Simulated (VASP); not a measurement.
# NaH (I4/mmm) in VASP: single point with LDA

Aim: the single point of NaH with LDA.

All numbers are computed with VASP 6.6.1; they aren't measurements. Logs are shortened: lines on timing, memory, paths and dates and some standing lists are left out, and cuts for length are marked.

## Step 1: The cell of the first run

The structure is tetragonal, space group I4/mmm (No. 139). Conventional cell: a = 3.422 Å, b = 3.422 Å, c = 4.620 Å, α = 90.00°, β = 90.00°, γ = 90.00°. Within 3.1 Å of H (site symmetry 4/mmm) lie 6 Na at 2.31 to 2.42 Å. Na (site symmetry 4/mmm) has 6 H at 2.31 to 2.42 Å within 3.1 Å.

## Step 2: Single point, LDA

File INCAR:

```
SYSTEM = NaH
PREC = Accurate ; ENCUT = 520
EDIFF = 1E-7 ; ISMEAR = 0
SIGMA = 0.01 ; LREAL = .FALSE.
LASPH = .TRUE. ; NELM = 60
ALGO = Normal ; ISIF = 2
LWAVE = .FALSE. ; LCHARG = .TRUE.
GGA = CA ; LELF = .TRUE.
LVHAR = .TRUE. ; NBANDS = 16
```

File KPOINTS:

```
regular mesh
0
G
  8 8 6
  0 0 0
```

File POSCAR:

```
NaH
1.0
    3.4220000000      0.0000000000      0.0000000000
    0.0000000000      3.4220000000      0.0000000000
    0.0000000000      0.0000000000      4.6199203401
H Na
2 2
Direct
    0.0000000000      0.0000000000      0.0000000000
    0.5000000000      0.5000000000      0.5000000000
    0.5000000000      0.5000000000      0.0000000000
    0.0000000000      0.0000000000      0.5000000000
```

Potentials or basis: VASP PAW LDA potentials, release 64 (H, Na_pv).

Launch:

```bash
> cat potpaw_LDA.64/H/POTCAR potpaw_LDA.64/Na_pv/POTCAR > POTCAR
> mpirun -np 1 vasp_std > vasp.out
```

OUTCAR:

```text
SYSTEM = NaH
   PREC = Accurate
   ENCUT = 520
   EDIFF = 1E-7
   ISMEAR = 0
   LREAL = .FALSE.
   LASPH = .TRUE.
   NELM = 60
   ISIF = 2
   GGA = CA

 ion  position               nearest neighbor table
   1  0.000  0.000  0.000-
   2  0.500  0.500  0.500-
   3  0.500  0.500  0.000-
   4  0.000  0.000  0.500-

  LATTYP: Found a simple tetragonal cell.
 ALAT       =     3.4220000000
 C/A-ratio  =     1.3500643893

  Lattice vectors:

 A1 = (   3.4220000000,   0.0000000000,   0.0000000000)
 A2 = (   0.0000000000,   3.4220000000,   0.0000000000)
 A3 = (   0.0000000000,   0.0000000000,   4.6199203401)

Analysis of symmetry for initial positions (statically):
=====================================================================
 Subroutine PRICEL returns following result:

  LATTYP: Found a body centered tetragonal cell.
 ALAT       =     3.4220000000
 C/A-ratio  =     1.3500643893

  Lattice vectors:

 A1 = (  -1.7110000000,  -1.7110000000,  -2.3099601701)
 A2 = (   1.7110000000,   1.7110000000,  -2.3099601700)
 A3 = (   1.7110000000,  -1.7110000000,   2.3099601701)

   2 primitive cells build up your supercell.

 Routine SETGRP: Setting up the symmetry group for a
 simple tetragonal supercell.

 Subroutine GETGRP returns: Found 16 space group operations
 (whereof 16 operations were pure point group operations)
 out of a pool of 16 trial point group operations.

The static configuration has the point symmetry D_4h.

Analysis of symmetry for dynamics (positions and initial velocities):
=====================================================================
 Subroutine PRICEL returns following result:

  LATTYP: Found a body centered tetragonal cell.
 ALAT       =     3.4220000000
 C/A-ratio  =     1.3500643893

  Lattice vectors:

 A1 = (  -1.7110000000,  -1.7110000000,  -2.3099601701)
 A2 = (   1.7110000000,   1.7110000000,  -2.3099601700)
 A3 = (   1.7110000000,  -1.7110000000,   2.3099601701)

   2 primitive cells build up your supercell.

 Routine SETGRP: Setting up the symmetry group for a
 simple tetragonal supercell.

 Subroutine GETGRP returns: Found 16 space group operations
 (whereof 16 operations were pure point group operations)
 out of a pool of 16 trial point group operations.

The dynamic configuration has the point symmetry D_4h.

 Subroutine INISYM returns: Found 16 space group operations
 (whereof 16 operations are pure point group operations),
 and found     2 'primitive' translations

----------------------------------------------------------------------------------------

                                     Primitive cell

  volume of cell :      27.0498

  direct lattice vectors                    reciprocal lattice vectors
    -1.711000000 -1.711000000 -2.309960170     0.000000000 -0.292226768 -0.216453949
     1.711000000  1.711000000 -2.309960170     0.292226768  0.000000000 -0.216453949
     1.711000000 -1.711000000  2.309960170     0.292226768 -0.292226768  0.000000000

  length of vectors
     3.345288924  3.345288924  3.345288924     0.363660275  0.363660275  0.413271059

  position of ions in fractional coordinates (direct lattice)
     0.000000000  0.000000000  0.000000000
     0.500000000  0.500000000  0.000000000

  ion indices of the primitive-cell ions
   primitive index   ion index
                 1           1
                 2           4

----------------------------------------------------------------------------------------

 KPOINTS: regular mesh

Automatic generation of k-mesh.
 Grid dimensions read from file:
 generate k-points for:    8    8    6

 Generating k-lattice:

  Cartesian coordinates                     Fractional coordinates (reciprocal lattice)
     0.036528346  0.000000000  0.000000000     0.125000000  0.000000000  0.000000000
     0.000000000  0.036528346  0.000000000     0.000000000  0.125000000  0.000000000
     0.000000000  0.000000000  0.036075658     0.000000000  0.000000000  0.166666667

  Length of vectors
     0.036528346  0.036528346  0.036075658

  Shift w.r.t. Gamma in fractional coordinates (k-lattice)
     0.000000000  0.000000000  0.000000000

 Subroutine IBZKPT returns following result:
 ===========================================

 Found     60 irreducible k-points:

 Following reciprocal coordinates:
            Coordinates               Weight
  0.000000  0.000000  0.000000      1.000000
  0.125000  0.000000  0.000000      4.000000
  0.250000  0.000000  0.000000      4.000000
  0.375000  0.000000  0.000000      4.000000
  0.500000  0.000000  0.000000      2.000000
  0.125000  0.125000  0.000000      4.000000
[... 16 lines left out ...]
  0.375000  0.125000  0.166667     16.000000
  0.500000  0.125000  0.166667      8.000000
 [... further k-points ...]
   k-points           NKPTS =     60   k-points in BZ     NKDIM =     60   number of bands    NBANDS=     16
   number of dos      NEDOS =    301   number of ions     NIONS =      4
   total plane-waves  NPLWV =  28224
   dimension x,y,z NGX =    28 NGY =   28 NGZ =   36
   dimension x,y,z NGXF=    56 NGYF=   56 NGZF=   72
   ions per type =               2   2
   NGX,Y,Z   is equivalent  to a cutoff of  13.60, 13.60, 12.95 a.u.
   NGXF,Y,Z  is equivalent  to a cutoff of  27.21, 27.21, 25.91 a.u.
 SYSTEM =  NaH
   PREC   = accura    normal or accurate (medium, high low for compatibility)
   ISTART =      0    job   : 0-new  1-cont  2-samecut
   ICHARG =      2    charge: 1-file 2-atom 10-const
   ISPIN  =      1    spin polarized calculation?
   LNONCOLLINEAR =      F non collinear calculations
   LSORBIT =      F    spin-orbit coupling
   LASPH  =      T    aspherical Exc in radial PAW
   ENCUT  =  520.0 eV  38.22 Ry    6.18 a.u.   6.36  6.36  8.59*2*pi/ulx,y,z
   NELM   =     60;   NELMIN=  2; NELMDL= -5     # of ELM steps
   EDIFF  = 0.1E-06   stopping-criterion for ELM
   LREAL  =      F    real-space projection
   EDIFFG = 0.1E-05   stopping-criterion for IOM
   NSW    =      0    number of steps for IOM
   IBRION =     -1    ionic relax: 0-MD 1-quasi-New 2-CG
   NFREE  =      0    steps in history (QN), initial steepest desc. (CG)
   ISIF   =      2    stress and relaxation
   ISYM   =      2    0-nonsym 1-usesym 2-fastsym
   POTIM  = 0.5000    time-step for ionic-motion
   TEBEG  =    0.0;   TEEND  =   0.0 temperature during run
   PSTRESS=    0.0 pullay stress
   NELECT =      16.0000    total number of electrons
   NUPDOWN=      -1.0000    fix difference up-down
   EMIN   =  10.00;   EMAX   =-10.00  energy-range for DOS
   EFERMI =   0.00;   METHOD = LEGACY
   ISMEAR =     0;   SIGMA  =   0.01  broadening in eV -4-tet -1-fermi 0-gaus
   EFERMI_NEDOS =   21; number of points for ismear=-14 and -15
   IALGO  =     38    algorithm
   IMIX   =      4    mixing-type and parameters
     AMIX     =   0.40;   BMIX     =  1.00
     AMIX_MAG =   1.60;   BMIX_MAG =  1.00
  volume/ion in A,a.u.               =      13.52        91.27
  Fermi-wavevector in a.u.,A,eV,Ry     =   1.090728  2.061178 16.186697  1.189689
  Thomas-Fermi vector in A             =   2.226959
   LORBIT       =      0    0 simple, 1 ext, 2 COOP (PROOUT), +10 PAW based schemes
   GGA     = CA    functional components
   LHFCALC =     F    Hartree Fock is set to
   AEXX    =    0.0000 exact exchange contribution
   IVDW    =     0    specifies the selected vdW correction
   LEPSILON=     F    determine dielectric tensor
   LRPA    =     F    only Hartree local field effects (RPA)
 non-spin polarized calculation
 Gauss-broadening in eV      SIGMA  =   0.01
  energy-cutoff  :      520.00
  volume of cell :       54.10
 maximum number of plane-waves:      1475
 NGX is ok and might be reduce to    28
   NGX = 13   NGY = 13   NGZ = 17

 number of electron      16.0000020 magnetization

 Free energy of the ion-electron system (eV)
  ---------------------------------------------------
  ext. energy  EPLUGINS =         0.00000000
  ---------------------------------------------------
  free energy    TOTEN  =       -10.79896731 eV

  energy without entropy =      -10.79896731  energy(sigma->0) =      -10.79896731

 E-fermi :  -0.9958     XC(G=0):  -8.3823

 val. band max:       -1.0648426284   @ k =   0.2500   0.2500   0.0000
 cond. band min:       2.3995276918   @ k =   0.5000   0.0000   0.5000
 fundamental gap:      3.4643703202
 Fermi energy:        -0.9957746607

 k-point     1 :       0.0000    0.0000    0.0000
  band No.  band energies     occupation
      1     -23.2730      2.00000
      2     -23.2288      2.00000
      3     -23.2288      2.00000
      4     -23.1851      2.00000
      5     -23.1851      2.00000
      6     -23.1715      2.00000
[... 8 lines left out ...]
     15      14.3510      0.00000
     16      14.3510      0.00000

 k-point     2 :       0.1250    0.0000    0.0000
  band No.  band energies     occupation
      1     -23.2684      2.00000
      2     -23.2348      2.00000
      3     -23.2264      2.00000
      4     -23.1947      2.00000
      5     -23.1861      2.00000
      6     -23.1746      2.00000
[... 8 lines left out ...]
     15      12.3590      0.00000
     16      13.5812      0.00000

 k-point     3 :       0.2500    0.0000    0.0000
  band No.  band energies     occupation
      1     -23.2555      2.00000
      2     -23.2486      2.00000
      3     -23.2200      2.00000
      4     -23.2183      2.00000
      5     -23.1892      2.00000
      6     -23.1838      2.00000
[... 8 lines left out ...]
     15      13.1905      0.00000
     16      14.2135      0.00000

 k-point     4 :       0.3750    0.0000    0.0000
  band No.  band energies     occupation
      1     -23.2602      2.00000
      2     -23.2440      2.00000
      3     -23.2372      2.00000
      4     -23.2113      2.00000
      5     -23.1984      2.00000
      6     -23.1946      2.00000
[... 8 lines left out ...]
     15      12.7831      0.00000
     16      12.9699      0.00000
[... 324 lines left out ...]
 k-point    22 :       0.2500    0.1250    0.1667
  band No.  band energies     occupation
      1     -23.2631      2.00000
      2     -23.2377      2.00000
      3     -23.2317      2.00000
      4     -23.2167      2.00000
      5     -23.1962      2.00000
      6     -23.1832      2.00000
[... 8 lines left out ...]
     15      13.0762      0.00000
     16      14.0280      0.00000

 k-point    23 :       0.3750    0.1250    0.1667
  band No.  band energies     occupation
      1     -23.2707      2.00000
      2     -23.2561      2.00000
      3     -23.2270      2.00000
      4     -23.2097      2.00000
      5     -23.2009      2.00000
      6     -23.1932      2.00000
[... 8 lines left out ...]
     15      13.1963      0.00000
     16      13.6901      0.00000

 k-point    24 :       0.5000    0.1250    0.1667
  band No.  band energies     occupation
      1     -23.2706      2.00000
      2     -23.2706      2.00000
      3     -23.2118      2.00000
      4     -23.2118      2.00000
      5     -23.2024      2.00000
      6     -23.2024      2.00000
[... 8 lines left out ...]
     15      13.5491      0.00000
     16      13.5491      0.00000

 [... further k-points ...]
[... 5 lines left out ...]
  --------------------------------------------------------------------------------------
  -------------------------------------------------------------------------------------
  Total       -0.5764549     -0.5764549     -0.0116106      0.0000000     -0.0000000     -0.0000000
  in kB      -17.0718832    -17.0718832     -0.3438499      0.0000000     -0.0000000     -0.0000000
  external PRESSURE =     -11.4958721 kB  Pullay stress =       0.0000000 kB

 VOLUME and BASIS-vectors are now :
 -----------------------------------------------------------------------------
  energy-cutoff  :      520.00
  volume of cell :       54.10
      direct lattice vectors                 reciprocal lattice vectors
     3.422000000  0.000000000  0.000000000     0.292226768  0.000000000  0.000000000
     0.000000000  3.422000000  0.000000000     0.000000000  0.292226768  0.000000000
     0.000000000  0.000000000  4.619920340     0.000000000  0.000000000  0.216453949

 POSITION                                       TOTAL-FORCE (eV/Angst)
 -----------------------------------------------------------------------------------
      0.00000      0.00000      0.00000        -0.000000     -0.000000     -0.000000
      1.71100      1.71100      2.30996        -0.000000     -0.000000      0.000000
      1.71100      1.71100      0.00000         0.000000      0.000000     -0.000000
      0.00000      0.00000      2.30996        -0.000000     -0.000000     -0.000000
 -----------------------------------------------------------------------------------
    total drift:                                0.000000      0.000000      0.000000

  FREE ENERGIE OF THE ION-ELECTRON SYSTEM (eV)
  ---------------------------------------------------
  free  energy   TOTEN  =       -10.7989673145 eV

  energy  without entropy=      -10.7989673145  energy(sigma->0) =      -10.79896731
```

Wall time 39 s (1 thread of AMD EPYC 7R43 (Zen 3), shared host); peak memory 0.13 GiB.

What came out:

| Item | Value |
| --- | --- |
| Free energy | -10.7990 eV |
| Pressure | -1.1 GPa |
| Band gap on the k mesh | 3.46 eV |

Stress tensor (GPa, compression positive):
```
-1.71  0.00  0.00
 0.00 -1.71  0.00
 0.00  0.00 -0.03
```

Levels at points of the mesh, in eV from the valence-band top:
```
           k point  band 5  band 6  band 7  band 8  band 9  band 10  band 11  band 12
(0.00, 0.00, 0.00)  -22.12  -22.11   -3.93   -0.06    4.75     9.50    10.18    10.18
(0.50, 0.00, 0.00)  -22.14  -22.14   -1.39   -1.39    5.83     5.83     7.50     7.50
(0.50, 0.50, 0.00)  -22.15  -22.15   -0.30   -0.30    4.18     4.18     9.98     9.98
(0.00, 0.00, 0.50)  -22.14  -22.14   -2.42   -2.42    7.67     7.67    11.24    11.24
(0.50, 0.00, 0.50)  -22.12  -22.12   -0.95   -0.95    3.46     3.46    10.82    10.82
(0.50, 0.50, 0.50)  -22.15  -22.15   -0.05   -0.05    5.69     5.69     5.69     5.69
```

A k mesh can miss the band edges.
